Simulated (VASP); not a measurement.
# InAs(110): relaxation, ionisation energy and affinity, part 3 of 3

Where do the bulk band edges lie against the vacuum outside InAs(110)?

VASP 6.6.1; PBEsol; plane waves and PAW (In, As).

So far, gap on the k-mesh (eV): step 4 (relaxing the slab) 0.324.

### Step 5. Potential and states of the slab

A static run writes the electrostatic potential without exchange and correlation (LVHAR), which is flat in the vacuum and gives the level to count from. The dipole correction cancels the field that unlike faces would set up across the vacuum.

File INCAR:

```
SYSTEM = InAs
PREC = Normal
ENCUT = 320
EDIFF = 1E-06
NELM = 120
ISMEAR = 0
SIGMA = 0.03
LREAL = Auto
ALGO = Fast
GGA = PS
NBANDS = 54
LORBIT = 11
LWAVE = .FALSE.
LCHARG = .TRUE.
KPAR = 2
LASPH = .TRUE.
IDIPOL = 3
LDIPOL = .TRUE.
DIPOL = 0.5 0.5 0.5
LVHAR = .TRUE.
LVACPOTAV = .TRUE.
NEDOS = 1500
```

File POSCAR:

```
InAs
1.0
    4.3336055564      0.0000000000      0.0000000000
    0.0000000000      6.1286437518      0.0000000000
    0.0000000000      0.0000000000     33.3344222255
In As
9 9
Direct
    0.0000000000      0.0614611093      0.2554425162
    0.5000000000      0.4849356107      0.3016281564
    0.0000000000      0.9901498041      0.3714270174
    0.5000000000      0.4879795860      0.4343408311
    0.0000000000      0.9912865126      0.5000000000
    0.5000000000      0.4879795860      0.5656591689
    0.0000000000      0.9901498041      0.6285729826
    0.5000000000      0.4849356107      0.6983718436
    0.0000000000      0.0614611093      0.7445574838
    0.0000000000      0.7352415096      0.3063559091
    0.5000000000      0.2691578837      0.2322130786
    0.0000000000      0.7375192338      0.4356289994
    0.5000000000      0.2423590024      0.3687922179
    0.0000000000      0.7375192338      0.5643710006
    0.5000000000      0.2411060083      0.5000000000
    0.0000000000      0.7352415096      0.6936440909
    0.5000000000      0.2423590024      0.6312077821
    0.5000000000      0.2691578837      0.7677869214
```

File KPOINTS:

```
Automatic mesh
0
Gamma
6 4 1
0 0 0
```

File KPOINTS_OPT:

```
Line mode
14
Line-mode
Reciprocal
  0.00000000   0.00000000   0.00000000 GAMMA
  0.50000000   0.00000000   0.00000000 X

  0.50000000   0.00000000   0.00000000 X
  0.50000000   0.50000000   0.00000000 S

  0.50000000   0.50000000   0.00000000 S
  0.00000000   0.50000000   0.00000000 Y

  0.00000000   0.50000000   0.00000000 Y
  0.00000000   0.00000000   0.00000000 GAMMA

  0.00000000   0.00000000   0.00000000 GAMMA
  0.50000000   0.50000000   0.00000000 S
```

PAW data sets: In and As (PBE family, release 64).

On the command line:

```
$ mpirun -np 4 vasp_std
```

The log of the run:

```text
[banner, memory and clock lines left out]
running    4 mpi-ranks, on    1 nodes
 distrk:  each k-point on    2 cores,    2 groups
 distr:  one band on    1 cores,    2 groups

 POSCAR found type information on POSCAR InAs
 POSCAR found :  2 types and      18 ions
 [... a notice as in an earlier step ...]

 LDA part: xc-table for (Slater+PW92), standard interpolation
 POSCAR, INCAR and KPOINTS ok, starting setup
 FFT: planning ... GRIDC
 FFT: planning ... GRID_SOFT
 FFT: planning ... GRID
 WAVECAR not read
 entering main loop
       N       E                     dE             d eps       ncg     rms          rms(c)
DAV:   1     0.301696881677E+03    0.30170E+03   -0.17486E+04  1320   0.667E+02
DAV:   2    -0.371541267466E+02   -0.33885E+03   -0.32751E+03  1720   0.141E+02
DAV:   3    -0.753644935726E+02   -0.38210E+02   -0.37770E+02  1578   0.500E+01
DAV:   4    -0.769932053127E+02   -0.16287E+01   -0.16228E+01  1656   0.118E+01
DAV:   5    -0.770512677250E+02   -0.58062E-01   -0.58040E-01  1680   0.215E+00    0.135E+01
RMM:   6    -0.746600170192E+02    0.23913E+01   -0.27702E+00  1319   0.340E+00    0.754E+00
RMM:   7    -0.742234723133E+02    0.43654E+00   -0.36373E+00  1437   0.374E+00    0.159E+00
RMM:   8    -0.741488797240E+02    0.74593E-01   -0.49805E-01  1392   0.194E+00    0.348E-01
RMM:   9    -0.741471185400E+02    0.17612E-02   -0.39519E-02  1677   0.647E-01    0.330E-01
RMM:  10    -0.741473510358E+02   -0.23250E-03   -0.92946E-03  1786   0.268E-01    0.309E-01
RMM:  11    -0.741504903296E+02   -0.31393E-02   -0.49255E-03  1499   0.179E-01    0.403E-01
RMM:  12    -0.741485332733E+02    0.19571E-02   -0.35776E-03  1594   0.136E-01    0.136E-01
RMM:  13    -0.741489722466E+02   -0.43897E-03   -0.19528E-03  1627   0.914E-02    0.464E-02
RMM:  14    -0.741492037453E+02   -0.23150E-03   -0.34256E-04  1539   0.471E-02    0.530E-02
RMM:  15    -0.741493113199E+02   -0.10757E-03   -0.94617E-05  1652   0.236E-02    0.457E-02
RMM:  16    -0.741493827695E+02   -0.71450E-04   -0.59841E-05  1540   0.192E-02    0.433E-03
RMM:  17    -0.741494249216E+02   -0.42152E-04   -0.10768E-05  1506   0.857E-03    0.304E-03
RMM:  18    -0.741494499776E+02   -0.25056E-04   -0.63854E-06  1342   0.529E-03    0.209E-03
RMM:  19    -0.741494621702E+02   -0.12193E-04   -0.30109E-06  1284   0.308E-03    0.478E-03
RMM:  20    -0.741494752271E+02   -0.13057E-04   -0.11067E-06  1192   0.194E-03    0.232E-03
RMM:  21    -0.741494864251E+02   -0.11198E-04   -0.64386E-07  1104   0.157E-03    0.248E-03
RMM:  22    -0.741494931021E+02   -0.66770E-05   -0.17251E-07   708   0.882E-04    0.400E-04
RMM:  23    -0.741494978499E+02   -0.47478E-05   -0.21641E-07   789   0.987E-04    0.163E-04
RMM:  24    -0.741494987980E+02   -0.94808E-06   -0.40553E-08   530   0.706E-04
|                                                                             |
|           W    W    AA    RRRRR   N    N  II  N    N   GGGG   !!!           |
|           W    W   A  A   R    R  NN   N  II  NN   N  G    G  !!!           |
|           W    W  A    A  R    R  N N  N  II  N N  N  G       !!!           |
|           W WW W  AAAAAA  RRRRR   N  N N  II  N  N N  G  GGG   !            |
|           WW  WW  A    A  R   R   N   NN  II  N   NN  G    G                |
|           W    W  A    A  R    R  N    N  II  N    N   GGGG   !!!           |
|                                                                             |
|     Did not find any points to average over, which means that no vacuum     |
|     field-free region was found. Please increase the size of  your cell     |
|     in the dimension of the dipole correction to obtain accurate            |
|     workfunction values.                                                    |
|                                                                             |

   1 F= -.74149499E+02 E0= -.74149499E+02  d E =-.136670E-11
 Start KPOINTS_OPT (optional k-point list driver)
k-point batch [1-12\70]
       N       E                     dE             ncg
DAV:   1     0.171386436252E+03   -0.60856E+04     1296
DAV:   2    -0.380052976107E+04   -0.39719E+04     1722
DAV:   3    -0.426253017342E+04   -0.46200E+03     1578
DAV:   4    -0.428189992269E+04   -0.19370E+02     1680
DAV:   5    -0.428252241469E+04   -0.62249E+00     1682
DAV:   6    -0.428254561800E+04   -0.23203E-01     1760
DAV:   7    -0.428254657200E+04   -0.95400E-03     1682
DAV:   8    -0.428254661690E+04   -0.44895E-04     1674
DAV:   9    -0.428254661909E+04   -0.21881E-05     1410
DAV:  10    -0.428254661923E+04   -0.14794E-06     1058
[...]
k-point batch [61-70\70]
       N       E                     dE             ncg
DAV:   1     0.224327205515E+03   -0.11018E+05     1080
DAV:   2    -0.302912701797E+04   -0.32535E+04     1458
DAV:   3    -0.338826903985E+04   -0.35914E+03     1314
DAV:   4    -0.340246143264E+04   -0.14192E+02     1432
DAV:   5    -0.340294199332E+04   -0.48056E+00     1376
DAV:   6    -0.340296382861E+04   -0.21835E-01     1456
DAV:   7    -0.340296490750E+04   -0.10789E-02     1384
DAV:   8    -0.340296496712E+04   -0.59618E-04     1440
DAV:   9    -0.340296497038E+04   -0.32624E-05     1248
DAV:  10    -0.340296497055E+04   -0.16537E-06      952
```

Run time: 2.4 min. Hardware: 4 MPI ranks of Intel Xeon Platinum 8488C (Sapphire Rapids), shared host; peak memory 1.4 GiB.

OUTCAR, selected parts (step 5):

```text
   NELECT =      72.0000    total number of electrons

 dipolmoment           0.000000      0.000000     -0.000000 electrons x Angstroem

 E-fermi :  -0.2276

 k-point     1 :       0.0000    0.0000    0.0000
  band No.  band energies     occupation
    ...
     32      -0.6364      2.00000
     33      -0.6288      2.00000
     34      -0.5616      2.00000
     35      -0.4504      2.00000
     36      -0.3620      2.00000
     37      -0.0376      0.00000
     38       0.7163      0.00000
     39       1.1598      0.00000
     40       1.2287      0.00000
     41       1.3581      0.00000
    ...

  Total       -2.5233086     -1.4218563     -0.3534207      0.0000000      0.0000000      0.0000000
  in kB       -4.5664032     -2.5731174     -0.6395815      0.0000000      0.0000000      0.0000000
  external PRESSURE =      -2.5930341 kB  Pullay stress =       0.0000000 kB

 POSITION                                       TOTAL-FORCE (eV/Angst)
 -----------------------------------------------------------------------------------
      0.00000      0.37667      8.51503        -0.000000     -0.009852      0.006812
      2.16680      2.97200     10.05460         0.000000     -0.007606      0.026957
      0.00000      6.06828     12.38131         0.000000      0.000904     -0.007373
      2.16680      2.99065     14.47850         0.000000      0.002161     -0.004972
      0.00000      6.07524     16.66721         0.000000     -0.013678      0.000000
      2.16680      2.99065     18.85592         0.000000      0.002161      0.004972
      0.00000      6.06828     20.95312         0.000000      0.000904      0.007373
      2.16680      2.97200     23.27982         0.000000     -0.007606     -0.026957
      0.00000      0.37667     24.81939        -0.000000     -0.009852     -0.006812
      0.00000      4.50603     10.21220         0.000000      0.011465      0.001825
      2.16680      1.64957      7.74069        -0.000000      0.002415     -0.005651
      0.00000      4.51999     14.52144        -0.000000      0.017888     -0.003916
      2.16680      1.48533     12.29348         0.000000     -0.010800     -0.011170
      0.00000      4.51999     18.81298        -0.000000      0.017888      0.003916
      2.16680      1.47765     16.66721         0.000000      0.000526      0.000000
      0.00000      4.50603     23.12223         0.000000      0.011465     -0.001825
      2.16680      1.48533     21.04095         0.000000     -0.010800      0.011170
      2.16680      1.64957     25.59373        -0.000000      0.002415      0.005651
 -----------------------------------------------------------------------------------
    total drift:                                0.000000     -0.018022     -0.000005

  FREE ENERGIE OF THE ION-ELECTRON SYSTEM (eV)
  ---------------------------------------------------
  free  energy   TOTEN  =       -74.1494987980 eV

  energy  without entropy=      -74.1494987980  energy(sigma->0) =      -74.14949880

 vacuum level on the upper side and lower side of the slab         4.508         4.508

[... 8 parts as in an earlier step ...]

[... 9 further parts left out ...]
```

Numbers from this step:

- electronic steps: 24
- Fermi energy: -0.2276 eV
- least gap on mesh and path: 0.3244 eV
- least direct gap on mesh and path: 0.3244 eV
- vacuum levels: 4.508, 4.508 eV
- ionisation potentials of the upper and lower face: 4.87, 4.87 eV
- electron affinities of the upper and lower face: 4.546, 4.546 eV

The electronic bands at the labelled points (eV, zero at the valence-band top; v1 is the highest filled band, c1 the lowest empty one):

```tsv
point	v4	v3	v2	v1	c1	c2	c3	c4
Γ	-0.27	-0.20	-0.09	0.00	0.32	1.08	1.52	1.59
0.54 of the way	-1.16	-1.01	-0.80	-0.45	1.62	1.75	1.93	2.21
X	-1.43	-1.15	-1.04	-0.88	0.95	1.02	1.87	1.93
0.54 of the way	-1.18	-1.15	-0.91	-0.81	1.28	1.38	1.93	1.98
S	-1.12	-1.01	-0.76	-0.72	0.89	1.35	1.42	2.25
0.46 of the way	-0.96	-0.93	-0.70	-0.68	1.85	1.94	2.00	2.22
Y	-0.89	-0.86	-0.78	-0.75	0.93	1.04	1.27	1.41
0.46 of the way	-0.53	-0.52	-0.46	-0.46	1.15	1.20	1.42	1.43
Γ	-0.27	-0.20	-0.09	0.00	0.32	1.08	1.52	1.59
0.46 of the way	-0.89	-0.80	-0.51	-0.46	1.43	1.88	1.92	2.09
S	-1.12	-1.01	-0.76	-0.72	0.89	1.35	1.42	2.25
```

Of the projections kept (In, As), the largest for each band there; the rest of the weight can lie on other orbitals:

```tsv
point	v4	v3	v2	v1	c1	c2	c3	c4
Γ	As 0.67	As 0.60	As 0.63	As 0.65	As 0.53	As 0.54	In 0.58	In 0.68
X	As 0.53	As 0.53	As 0.60	As 0.60	In 0.84	In 0.85	In 0.78	In 0.69
S	As 0.53	As 0.55	As 0.60	As 0.63	In 0.75	In 0.61	In 0.70	In 0.55
Y	As 0.54	As 0.54	As 0.57	As 0.58	In 0.71	In 0.65	In 0.72	In 0.57
Γ	As 0.67	As 0.60	As 0.63	As 0.65	As 0.53	As 0.54	In 0.58	In 0.68
S	As 0.53	As 0.55	As 0.60	As 0.63	In 0.75	In 0.61	In 0.70	In 0.55
```

The planar average of the electrostatic potential oscillates, so the rows of the table below give means over windows of 2.22 Å about each position, cut where the curve ends. Its maxima inside the range that stand out by 2 % of the span (Å: eV): 9.0: -1.95, 11.2: 0.956, 13.4: 0.357, 15.6: 0.583, 17.8: 0.583, 19.9: 0.357, 22.1: 0.956, 24.3: -1.95. Its minima: 8.1: -4.51, 10.0: -6.07, 12.3: -5.70, 14.4: -5.76, 16.7: -5.73, 18.9: -5.76, 21.0: -5.70, 23.3: -6.07, 25.2: -4.51.

Zero at the Fermi level. The planar average of the electrostatic potential by height; means over each step:

```tsv
height (Å)	planar average of the electrostatic potential (eV)
1.11	4.74
3.33	4.73
5.55	4.57
7.77	-1.56
9.99	-3.69
12.21	-2.77
14.43	-2.90
16.65	-2.84
18.87	-2.89
21.09	-2.78
23.31	-3.65
25.53	-1.65
27.75	4.55
29.97	4.73
32.19	4.74
```

Density of states in the PAW spheres, an atom over height of the layer and energy from the Fermi level.

Ten even steps from '0' (0.00 states/eV) to '9' (1.34 states/eV), each cell a mean:
```
000000000000000
000000000000000
100110111011001
431321212123134
533333333333335
534333333333435
335444444444533
123334333443321
123323333333321
011112222221110
000000000000000
011000000000110
021001000100120
032102110111230
154113211321451
169229662962961
001002110210100
000000000000000
000000000000000
000000000000000
000000000000000
000000000000000
```
Columns: height of the layer (Å) from 7.7 to 25.6 (not evenly spaced); rows upwards: energy from the Fermi level (eV) from -7.9 to 0.5.

Valence density in the cb plane at fractional x = 0.000, with atoms of In and As within 0.2 Å of it. It is the smooth field of the valence electrons, not physical close to the nuclei.

Values in e/Å³, 9 rows by 16 columns, each cell a mean:
```
0.00 0.00 0.00 0.00 0.00 0.00 0.01 0.06 0.13 0.29 0.31 0.21 0.04 0.22 0.31 0.26
0.00 0.00 0.00 0.00 0.00 0.00 0.00 0.02 0.11 0.46 0.44 0.35 0.15 0.37 0.43 0.47
0.00 0.00 0.00 0.00 0.00 0.00 0.00 0.01 0.06 0.41 0.20 0.31 0.07 0.31 0.20 0.42
0.00 0.00 0.00 0.00 0.00 0.00 0.00 0.00 0.03 0.26 0.44 0.14 0.03 0.14 0.44 0.24
0.00 0.00 0.00 0.00 0.00 0.00 0.00 0.01 0.02 0.07 0.11 0.04 0.01 0.04 0.11 0.06
0.00 0.00 0.00 0.00 0.00 0.00 0.01 0.02 0.04 0.04 0.03 0.02 0.02 0.02 0.03 0.02
0.00 0.00 0.00 0.00 0.00 0.00 0.01 0.06 0.11 0.06 0.02 0.04 0.06 0.03 0.01 0.03
0.00 0.00 0.00 0.00 0.00 0.00 0.01 0.11 0.09 0.10 0.04 0.09 0.13 0.08 0.02 0.06
0.00 0.00 0.00 0.00 0.00 0.00 0.01 0.10 0.02 0.12 0.09 0.13 0.03 0.13 0.07 0.11
```
Columns run along c (16.0 Å, from fractional 0.00 to 0.48 of the cell), rows up along b (6.1 Å). Atoms in or near the plane, at fractional coordinates: In at (0.26, 0.06), In at (0.37, 0.99), As at (0.31, 0.74), As at (0.44, 0.74).

Electrostatic potential energy in the cb plane at fractional x = 0.000, with atoms of In and As within 0.2 Å of it. With pseudopotentials it is smooth inside the atoms' cores, unlike the true potential.

Ten even steps from '0' (-36 eV) to '9' (5 eV), each cell a mean:
```
99999999999999999999852224688885200036888885
99999999999999999999986557765687421247765786
99999999999999999999998888400058755577300158
99999999999999999999999997104027888886014038
99999999999999999999999997103028999997013038
99999999999999999999999998500158999998400168
99999999999999999999999999865789999999866789
99999999999999999999999999998999999999999999
99999999999999999999999999999999999999999999
99999999999999999999999999999999999999999999
99999999999999999999999999999999999999999999
99999999999999999999998778999999999999999999
99999999999999999999874345799999988899999999
99999999999999999999741012589998644578999998
99999999999999999999630001489996311247999986
99999999999999999999731002589985200026999985
```
Columns run along c (16.0 Å, from fractional 0.00 to 0.48 of the cell; values clipped at the 3rd and 97th percentile), rows up along b (6.1 Å). Atoms in or near the plane, at fractional coordinates: In at (0.26, 0.06), In at (0.37, 0.99), As at (0.31, 0.74), As at (0.44, 0.74).

The map of layer states is cut here 0.5 eV above the Fermi level, so it leaves out the states above that.

The vacuum level lies 4.87 eV above the highest filled level at the upper face; both faces agree, as the slab has next to no dipole.

The program found no field-free point at its default tolerance, but its printed level agrees with the flat part of the planar average.

### Step 6. Lining up bulk and slab

This step: band edges against the vacuum, PBEsol; plane waves and PAW (VASP 6.6.1).

Derived from the runs above.

Numbers from this step:

* ionisation energy: 4.840 eV
* offset spread: 0.01260 eV
* bulk gap: 0 eV
* slab gap: 0.3244 eV
* buckling: 0.7743 Å
* tilt: 31.31 degree
* surface energy, relaxed: 0.5523 J/m²

The averaged core potentials of the four middle atoms lie -3.170 eV from those of the bulk run. The Fermi level of the gapless bulk (2.837 eV), moved by that offset, is taken from the upper vacuum level (4.508 eV).

### Step 7. Outcome

```yaml
ionisation_energy: 4.84 eV
buckling: 0.774 Å
surface_energy_relaxed: 0.552 J/m²
```

The bulk Fermi level lies 4.84 eV below the vacuum of InAs(110); the bulk gap is closed at this level, so no affinity is given. The top layer buckles by 0.77 Å, a tilt of 31°, with As outermost, as the anion takes the dangling-bond electrons and the cation flattens towards sp². The surface costs 0.55 J/m². The offsets of the four middle atoms spread by 0.01 eV; a shift common to all four would not show in it. One thickness was run. Semilocal band edges put the valence top too high and the gap too small. Spin-orbit coupling, left out here, would raise the valence top further.

[Lines on the potential files, build, host, timing and source positions are cut from VASP's logs without a mark.]

[Logs are printed without paths, hosts, clocks, repeated set-up lines and the standing remarks that a program may print on its own settings, such as how far it seeks lower states.]

[Hosts, paths, dates, database ids (printed as entryN), source tags and the programs' standing remarks are cut or masked in the printed files.]

[Runs that stopped without an error message from VASP are left out.]

[In band tables of VASP the shares of atoms and orbitals are scaled to a sum of 1 inside the atoms' spheres.]
